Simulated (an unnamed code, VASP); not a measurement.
Two plane-wave programs on Na3SnP

Contents of INCAR:

```
SYSTEM = Na3SnP
ALGO = Normal
EDIFF = 1E-6
ENCUT = 520
GGA = PS
ISIF = 2
ISMEAR = 0
LASPH = .True.
LCHARG = .True.
LELF = .True.
LREAL = .False.
LVHAR = .True.
LWAVE = .False.
NBANDS = 28
NELM = 60
PREC = Accurate
SIGMA = 0.0165
```

Contents of KPOINTS:

```
k-points
0
Gamma
  4 4 4
  0 0 0
```

Contents of POSCAR:

```
Na3SnP
1.0
    4.5735860000      0.0000000000      0.0000000000
    0.0000000000      4.5735860000      0.0000000000
    0.0000000000      0.0000000000      4.5735860000
Sn Na P
1 3 1
Direct
    0.0000000000      0.0000000000      0.0000000000
    0.0000000000      0.5000000000      0.5000000000
    0.5000000000      0.0000000000      0.5000000000
    0.5000000000      0.5000000000      0.0000000000
    0.5000000000      0.5000000000      0.5000000000
```

Input for the unnamed code:

```yaml
crystal:
  lattice:
    - [4.573586, 0.0, 0.0]
    - [0.0, 4.573586, 0.0]
    - [0.0, 0.0, 4.573586]
  atoms:
    - { symbol: Sn, position: [0.0, 0.0, 0.0] }
    - { symbol: Na, position: [0.0, 0.5, 0.5] }
    - { symbol: Na, position: [0.5, 0.0, 0.5] }
    - { symbol: Na, position: [0.5, 0.5, 0.0] }
    - { symbol: P, position: [0.5, 0.5, 0.5] }
  symmetry: { tolerance: 0.0003 }
kpoints:
  mp_grid: { grid: [4, 4, 4], shift: [0, 0, 0] }
magnetization:
  spin_polarized: false
scf:
  occupations: { method: gaussian, width: 0.0165 }
hamiltonian:
  pseudopotentials: { kind: paw }
  xc: pbesol
basis:
  ecutwfc: 420
output:
  forces: true
  stress: true
  eigenvalues: true
```

The cell was built by a generator and needn't be a form met in nature.

Alike in both runs: task single point; functional PBEsol; k mesh 4 × 4 × 4; occupations gaussian, width 0.0165 eV; no spin polarisation.

|  | VASP | unnamed code |
| --- | --- | --- |
| version | VASP 6.6.1 | unnamed code |
| potentials or method | VASP PAW PBE potentials, release 64 (Sn_d, Na_pv, P) | PAW plane waves |
| plane-wave cutoff (eV) | 520 | 420 |
| valence electrons in the cell | 40 | 46 |

The unnamed code gave:

```
gap on the k mesh at the Fermi level (eV) : none
pressure (GPa)                            : 22.1
```

Q: What did VASP give for the same quantities?

A: gap on the k mesh at the Fermi level (eV): none; pressure (GPa): 22.4.

A gap of «none» marks a metal or a gap that the smearing closes. The functional is the same, so the differences come from potentials, cutoffs and numerics. The two sets of potentials don't hold the same shells in valence.

Caveats: so large a pressure means that the cell lies far from this level's equilibrium, or that cutoff or potentials fall short (VASP); the potentials were made for another functional, which shifts forces and pressure (VASP).

Cost of the runs:

|  | unnamed code | VASP |
| --- | --- | --- |
| wall time | 1.9 s | not given |
| run on | 1 thread | 1 core |
| processor | Arm Neoverse V2 | Intel Xeon Platinum 8259CL (Skylake/Cascade Lake) |
| launch command | `dft run input.yaml --threads 1 --pin off --max-ram 2560MiB --backend cpu --events-out ev --progress --plain --runs-dir out` | `mpirun -np 1 vasp_std > vasp.out` |

Each time is that of a single run on a shared host, so it is rough. A time includes anything else that the run computed. The unnamed code was a development build. These times show the scale of the cost.
